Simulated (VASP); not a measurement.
Level of theory: modified Becke-Johnson potential (mBJ), VASP's PBE PAW potentials (set 64) (plane waves; VASP).

VASP input:

**KPOINTS**
```
K-points
0
G
 7 7 4
```

INCAR:
```
SYSTEM = La2O3
PREC = Accurate
ENCUT = 520
EDIFF = 1E-6
NELM = 200
ALGO = Normal
LREAL = .FALSE.
LASPH = .TRUE.
ISMEAR = 0
SIGMA = 0.05
METAGGA = MBJ
LMIXTAU = .TRUE.
LMAXMIX = 6
LWAVE = .FALSE.
LCHARG = .FALSE.
ISIF = 0
```

File KPOINTS_OPT:
```
k-points along high-symmetry lines
11
Line-mode
Reciprocal
  0.000000   0.000000   0.000000 ! GAMMA
  0.500000   0.000000   0.000000 ! M

  0.500000   0.000000   0.000000 ! M
  0.333333   0.333333   0.000000 ! K

  0.333333   0.333333   0.000000 ! K
  0.000000   0.000000   0.000000 ! GAMMA

  0.000000   0.000000   0.000000 ! GAMMA
  0.000000   0.000000   0.500000 ! A

  0.000000   0.000000   0.500000 ! A
  0.500000   0.000000   0.500000 ! L

  0.500000   0.000000   0.500000 ! L
  0.333333   0.333333   0.500000 ! H

  0.333333   0.333333   0.500000 ! H
  0.000000   0.000000   0.500000 ! A

  0.500000   0.000000   0.500000 ! L
  0.500000   0.000000   0.000000 ! M

  0.333333   0.333333   0.500000 ! H
  0.333333   0.333333   0.000000 ! K
```

**POSCAR**
```
La2O3
1
    1.9427242558    -3.3648970057    -0.0000000000
    1.9427242558     3.3648970057     0.0000000000
    0.0000000000     0.0000000000     5.9156868731
La O
2 3
Direct
  0.3333330000   0.6666670000   0.2428411546
  0.6666670000   0.3333330000   0.7571588454
  0.0000000000   0.0000000000   1.0000000000
  0.3333330000   0.6666670000   0.6476891947
  0.6666670000   0.3333330000   0.3523108053
```

POTCAR, in this order: La O (PBE.64 set). Program: vasp_std. Read from the step before: WAVECAR.

Output of the run:

File OSZICAR:
```
...
DAV: 116     0.821198953776E+03    0.51831E+03   -0.13268E+03  1680   0.356E+02    0.141E+01
DAV: 117     0.706582994014E+03   -0.11462E+03   -0.52453E+02  2256   0.303E+02    0.282E+01
DAV: 118     0.219692639695E+03   -0.48689E+03   -0.49748E+03  2232   0.190E+03    0.398E+01
DAV: 119     0.155795347734E+03   -0.63897E+02   -0.56996E+03  2216   0.193E+03    0.337E+01
DAV: 120     0.693235820281E+03    0.53744E+03   -0.22216E+03  2200   0.577E+02    0.291E+01
DAV: 121     0.572554016436E+03   -0.12068E+03   -0.92824E+02  2656   0.517E+02    0.344E+01
DAV: 122     0.261241566510E+03   -0.31131E+03   -0.25005E+03  2232   0.128E+03    0.341E+01
DAV: 123     0.730034571685E+03    0.46879E+03   -0.11211E+03  2008   0.385E+02    0.299E+01
DAV: 124     0.665034303251E+03   -0.65000E+02   -0.34969E+02  2496   0.224E+02    0.373E+01
DAV: 125     0.726118003937E+03    0.61084E+02   -0.86032E+02  1576   0.136E+03    0.365E+01
DAV: 126     0.712865343638E+03   -0.13253E+02   -0.13214E+02  2112   0.198E+02    0.370E+01
DAV: 127     0.758783527617E+03    0.45918E+02   -0.12144E+02  2168   0.129E+02    0.309E+01
DAV: 128     0.473312158212E+03   -0.28547E+03   -0.79179E+02  2000   0.489E+02    0.416E+01
DAV: 129     0.719943467748E+03    0.24663E+03   -0.37880E+02  2032   0.238E+02    0.360E+01
DAV: 130     0.737289260163E+03    0.17346E+02   -0.10688E+02  2344   0.147E+02    0.330E+01
DAV: 131     0.780497695869E+03    0.43208E+02   -0.12170E+02  1944   0.126E+02    0.223E+01
DAV: 132     0.806184163463E+03    0.25686E+02   -0.12866E+02  2160   0.119E+02    0.142E+01
DAV: 133     0.805154535812E+03   -0.10296E+01   -0.85618E+01  2376   0.865E+01    0.906E+00
DAV: 134     0.385997523221E+03   -0.41916E+03   -0.34369E+03  2216   0.785E+02    0.376E+01
DAV: 135     0.745360444893E+03    0.35936E+03   -0.89024E+02  2200   0.295E+02    0.288E+01
DAV: 136     0.794684012742E+03    0.49324E+02   -0.20630E+02  2176   0.175E+02    0.168E+01
DAV: 137     0.790824591087E+03   -0.38594E+01   -0.26282E+01  2336   0.602E+01    0.155E+01
DAV: 138     0.714610178398E+03   -0.76214E+02   -0.22480E+02  2336   0.148E+02    0.318E+01
DAV: 139     0.711690233191E+03   -0.29199E+01   -0.13305E+02  2296   0.148E+02    0.348E+01
DAV: 140     0.793264359154E+03    0.81574E+02   -0.14652E+02  1792   0.186E+02    0.165E+01
DAV: 141     0.789313140253E+03   -0.39512E+01   -0.40252E+01  1792   0.672E+01    0.171E+01
DAV: 142     0.709471503971E+03   -0.79842E+02   -0.26189E+02  2040   0.222E+02    0.297E+01
DAV: 143     0.738852030128E+03    0.29381E+02   -0.10303E+02  2016   0.121E+02    0.300E+01
DAV: 144     0.696519234803E+03   -0.42333E+02   -0.30301E+02  1920   0.249E+02    0.317E+01
DAV: 145     0.539666628940E+03   -0.15685E+03   -0.13785E+03  2368   0.639E+02    0.374E+01
DAV: 146     0.472430562927E+03   -0.67236E+02   -0.16419E+03  2456   0.834E+02    0.379E+01
DAV: 147     0.843078514809E+03    0.37065E+03   -0.13175E+03  1688   0.416E+02    0.109E+01
DAV: 148    -0.568803722404E+03   -0.14119E+04   -0.11481E+04  2432   0.313E+03    0.356E+01
DAV: 149     0.860164924041E+03    0.14290E+04   -0.23272E+03  1712   0.449E+02    0.105E+01
DAV: 150     0.824319956939E+03   -0.35845E+02   -0.37001E+02  2432   0.305E+02    0.738E+00
DAV: 151    -0.171132290877E+04   -0.25356E+04   -0.24072E+04  2200   0.515E+03    0.923E+01
DAV: 152    -0.183815131469E+05   -0.16670E+05   -0.65135E+04  2448   0.950E+03    0.215E+02
DAV: 153     0.105244179133E+04    0.19434E+05   -0.10669E+04  1896   0.892E+02    0.487E+01
DAV: 154     0.844341043147E+03   -0.20810E+03   -0.20224E+03  2640   0.597E+02    0.105E+01
DAV: 155     0.827522722102E+03   -0.16818E+02   -0.32209E+02  2464   0.273E+02    0.935E+00
DAV: 156     0.776410425552E+03   -0.51112E+02   -0.77739E+02  2272   0.401E+02    0.133E+01
DAV: 157     0.816207443445E+03    0.39797E+02   -0.39972E+02  1744   0.357E+02    0.107E+01
DAV: 158     0.796652384132E+03   -0.19555E+02   -0.97519E+01  2360   0.138E+02    0.124E+01
DAV: 159     0.828437458925E+03    0.31785E+02   -0.10164E+02  2184   0.115E+02    0.821E+00
DAV: 160     0.834942926815E+03    0.65055E+01   -0.13089E+02  2160   0.131E+02    0.565E+00
DAV: 161    -0.718725081416E+02   -0.90682E+03   -0.84350E+03  2248   0.206E+03    0.301E+01
DAV: 162     0.883706734866E+03    0.95558E+03   -0.18263E+03  1880   0.394E+02    0.104E+01
DAV: 163     0.831825711522E+03   -0.51881E+02   -0.42355E+02  2528   0.270E+02    0.901E+00
DAV: 164     0.820222963707E+03   -0.11603E+02   -0.13871E+02  2496   0.138E+02    0.920E+00
DAV: 165     0.713212417422E+03   -0.10701E+03   -0.59381E+02  2520   0.277E+02    0.245E+01
DAV: 166     0.797154796129E+03    0.83942E+02   -0.34259E+02  2224   0.210E+02    0.151E+01
DAV: 167     0.745704813675E+03   -0.51450E+02   -0.20754E+02  2200   0.271E+02    0.209E+01
DAV: 168    -0.234609474931E+03   -0.98031E+03   -0.48942E+03  2624   0.966E+02    0.413E+01
DAV: 169     0.820961073211E+03    0.10556E+04   -0.18458E+03  1944   0.372E+02    0.204E+01
DAV: 170    -0.919197602349E+01   -0.83015E+03   -0.47028E+03  2616   0.165E+03    0.390E+01
DAV: 171     0.175518497293E+03    0.18471E+03   -0.57678E+03  2216   0.150E+03    0.343E+01
DAV: 172     0.826918899926E+03    0.65140E+03   -0.19917E+03  2016   0.481E+02    0.188E+01
DAV: 173     0.789180169178E+03   -0.37739E+02   -0.39393E+02  2248   0.350E+02    0.169E+01
DAV: 174     0.833773982143E+03    0.44594E+02   -0.19652E+02  2232   0.162E+02    0.789E+00
DAV: 175     0.420617217617E+03   -0.41316E+03   -0.30986E+03  2480   0.965E+02    0.267E+01
DAV: 176     0.717880854049E+03    0.29726E+03   -0.10871E+03  2304   0.489E+02    0.263E+01
DAV: 177     0.848730036857E+03    0.13085E+03   -0.68927E+02  2360   0.245E+02    0.865E+00
DAV: 178     0.823135988330E+03   -0.25594E+02   -0.18124E+02  1984   0.198E+02    0.868E+00
DAV: 179     0.542216324059E+03   -0.28092E+03   -0.16223E+03  2544   0.514E+02    0.272E+01
DAV: 180     0.831025851689E+03    0.28881E+03   -0.12534E+03  2048   0.408E+02    0.145E+01
DAV: 181     0.826905071364E+03   -0.41208E+01   -0.33483E+02  2424   0.175E+02    0.883E+00
DAV: 182     0.832429760204E+03    0.55247E+01   -0.94692E+01  2240   0.110E+02    0.652E+00
DAV: 183     0.826791989158E+03   -0.56378E+01   -0.49366E+01  2336   0.117E+02    0.692E+00
DAV: 184     0.835891940888E+03    0.91000E+01   -0.78771E+01  2216   0.125E+02    0.518E+00
DAV: 185     0.663491032508E+03   -0.17240E+03   -0.15880E+03  2408   0.684E+02    0.216E+01
DAV: 186     0.819056550287E+03    0.15557E+03   -0.71839E+02  2192   0.314E+02    0.113E+01
DAV: 187    -0.500921990703E+03   -0.13200E+04   -0.11020E+04  2568   0.208E+03    0.373E+01
DAV: 188     0.882862281574E+03    0.13838E+04   -0.27490E+03  2024   0.525E+02    0.139E+01
DAV: 189     0.728594608144E+03   -0.15427E+03   -0.90640E+02  2304   0.704E+02    0.185E+01
DAV: 190     0.838253620546E+03    0.10966E+03   -0.41563E+02  2240   0.242E+02    0.748E+00
DAV: 191     0.814584922189E+03   -0.23669E+02   -0.11386E+02  2144   0.170E+02    0.103E+01
DAV: 192     0.805489001379E+03   -0.90959E+01   -0.13412E+02  2520   0.178E+02    0.118E+01
DAV: 193     0.738315777240E+03   -0.67173E+02   -0.30818E+02  2680   0.210E+02    0.186E+01
DAV: 194     0.657377149751E+03   -0.80939E+02   -0.10394E+03  2624   0.581E+02    0.235E+01
DAV: 195     0.777232550409E+03    0.11986E+03   -0.51828E+02  2224   0.380E+02    0.174E+01
DAV: 196     0.831707385247E+03    0.54475E+02   -0.25107E+02  2024   0.241E+02    0.912E+00
DAV: 197     0.795994761343E+03   -0.35713E+02   -0.12158E+02  2208   0.182E+02    0.130E+01
DAV: 198    -0.291807080787E+05   -0.29977E+05   -0.26792E+05  2624   0.287E+04    0.178E+02
DAV: 199     0.499301130249E+03    0.29680E+05   -0.10363E+04  2688   0.152E+03    0.423E+01
DAV: 200     0.843193024139E+03    0.34389E+03   -0.33220E+03  2200   0.673E+02
   1 F= 0.84319302E+03 E0= 0.84319352E+03  d E =-.989264E-03
       N       E                     dE             ncg
       N       E                     dE             ncg
       N       E                     dE             ncg
       N       E                     dE             ncg
```

File OUTCAR:
```
------------------------ aborting loop EDIFF was not reached (unconverged)  ----------------------------
  volume of cell :       77.34
      direct lattice vectors                 reciprocal lattice vectors
     1.942724256 -3.364897006  0.000000000     0.257370545 -0.148592958  0.000000000
     1.942724256  3.364897006  0.000000000     0.257370545  0.148592958  0.000000000
     0.000000000  0.000000000  5.915686873     0.000000000  0.000000000  0.169042078
 POSITION                                       TOTAL-FORCE (eV/Angst)
 -----------------------------------------------------------------------------------
      1.94272      1.12163      1.43657        -0.000000      0.000000     64.217919
      1.94272     -1.12163      4.47911         0.000000     -0.000000    -64.217919
      0.00000      0.00000      0.00000        -0.000000      0.000000     -0.000000
      1.94272      1.12163      3.83153        -0.000000      0.000000     -2.254742
      1.94272     -1.12163      2.08416        -0.000000      0.000000      2.254742
 -----------------------------------------------------------------------------------
    total drift:                                0.000000     -0.000000     -0.000000
  FREE ENERGIE OF THE ION-ELECTRON SYSTEM (eV)
  ---------------------------------------------------
  free  energy   TOTEN  =       843.1930241389 eV

  energy  without entropy=      843.1940134026  energy(sigma->0) =      843.19351877

     CMBJ =    1.0000

     CMBJA=   -0.0120

     CMBJB=    1.0230

     CMBJE=    0.5000

    CMBJ =    2.0000
```
(Selected blocks of OUTCAR.)

stdout:
```
...
DAV: 190     0.838253620546E+03    0.10966E+03   -0.41563E+02  2240   0.242E+02    0.748E+00
DAV: 191     0.814584922189E+03   -0.23669E+02   -0.11386E+02  2144   0.170E+02    0.103E+01
DAV: 192     0.805489001379E+03   -0.90959E+01   -0.13412E+02  2520   0.178E+02    0.118E+01
DAV: 193     0.738315777240E+03   -0.67173E+02   -0.30818E+02  2680   0.210E+02    0.186E+01
DAV: 194     0.657377149751E+03   -0.80939E+02   -0.10394E+03  2624   0.581E+02    0.235E+01
DAV: 195     0.777232550409E+03    0.11986E+03   -0.51828E+02  2224   0.380E+02    0.174E+01
DAV: 196     0.831707385247E+03    0.54475E+02   -0.25107E+02  2024   0.241E+02    0.912E+00
DAV: 197     0.795994761343E+03   -0.35713E+02   -0.12158E+02  2208   0.182E+02    0.130E+01
DAV: 198    -0.291807080787E+05   -0.29977E+05   -0.26792E+05  2624   0.287E+04    0.178E+02
DAV: 199     0.499301130249E+03    0.29680E+05   -0.10363E+04  2688   0.152E+03    0.423E+01
DAV: 200     0.843193024139E+03    0.34389E+03   -0.33220E+03  2200   0.673E+02

 -----------------------------------------------------------------------------
|                                                                             |
|           W    W    AA    RRRRR   N    N  II  N    N   GGGG   !!!           |
|           W    W   A  A   R    R  NN   N  II  NN   N  G    G  !!!           |
|           W    W  A    A  R    R  N N  N  II  N N  N  G       !!!           |
|           W WW W  AAAAAA  RRRRR   N  N N  II  N  N N  G  GGG   !            |
|           WW  WW  A    A  R   R   N   NN  II  N   NN  G    G                |
|           W    W  A    A  R    R  N    N  II  N    N   GGGG   !!!           |
|                                                                             |
|     The electronic self-consistency was not achieved in the given           |
|     number of steps (NELM). The forces and other quantities evaluated       |
|     might not be reliable so examine the results carefully. If you find     |
|     spurious results, we suggest increasing NELM, if you were close to      |
|     convergence or switching to a different ALGO or adjusting the           |
|     density mixing parameters otherwise.                                    |
|                                                                             |
 -----------------------------------------------------------------------------

   1 F= 0.84319302E+03 E0= 0.84319352E+03  d E =-.989264E-03
 Start KPOINTS_OPT (optional k-point list driver)
k-point batch [1-28\99]
       N       E                     dE             ncg
k-point batch [29-56\99]
       N       E                     dE             ncg
k-point batch [57-84\99]
       N       E                     dE             ncg
k-point batch [85-99\99]
       N       E                     dE             ncg
```

The run did not converge; its last values are not results.

mBJ is a potential without an energy functional, so even a converged run would give only levels, not a meaningful total energy. Here the levels are not usable either.

The compound is La2O3 in the a-type structure. This cell is one point of a volume scan, at 0.97 of the reference volume.
